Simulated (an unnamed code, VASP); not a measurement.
**Two plane-wave programs on LuBe**

```
CELL_PARAMETERS angstrom
3.32037 0.00000 0.00000
0.00000 3.32037 0.00000
0.00000 0.00000 3.32037
ATOMIC_POSITIONS crystal
Lu 0.00000 0.00000 0.00000
Be 0.50000 0.50000 0.50000
```

Change from the starting cell: species swapped into the MgNi type (Pm-3m, No. 221).

Alike in both runs: functional PBE; k mesh 16 × 16 × 16; occupations gaussian, width 0.1 eV; no spin polarisation.

The unnamed code relaxed the structure, and its values are those at the end. VASP's run is a single point on that final structure, the one shown.

|  | VASP | unnamed code |
| --- | --- | --- |
| version | VASP 6.6.1 | unnamed code |
| potentials or method | VASP PAW PBE potentials, release 64 (Lu, Be) | scalar-relativistic, plane waves, PAW |
| plane-wave cutoff (eV) | 520 | 420 |
| valence electrons in the cell | 27 | 27 |

The unnamed code gave:

* gap on the k mesh at the Fermi level (eV): none
* pressure (GPa): 0.0

Task: Which values does VASP return?

Result: gap on the k mesh at the Fermi level (eV): none; pressure (GPa): 0.2.

A gap of «none» marks a metal or a gap that the smearing closes. The functional is the same, so the differences come from potentials, cutoffs and numerics.

The runs have no spin-orbit coupling, so splittings on Lu are missing.

How long it took:

|  | unnamed code | VASP |
| --- | --- | --- |
| wall time | 15 s | not given |
| run on | 1 thread | 1 core |
| processor | Intel Xeon 6975P-C (Granite Rapids) | Intel Xeon Platinum 8488C (Sapphire Rapids) |
| launch command | `dft run input.yaml --threads 1 --pin off --max-ram 2048MiB --backend cpu --events-out ev --progress --plain --runs-dir out` | `mpirun -np 1 vasp_std > vasp.out` |

Each run was timed once on a shared host, so it is rough. The unnamed code's time covers its whole relaxation, of 4 steps. The unnamed code was a development build. These times show the scale of the cost.
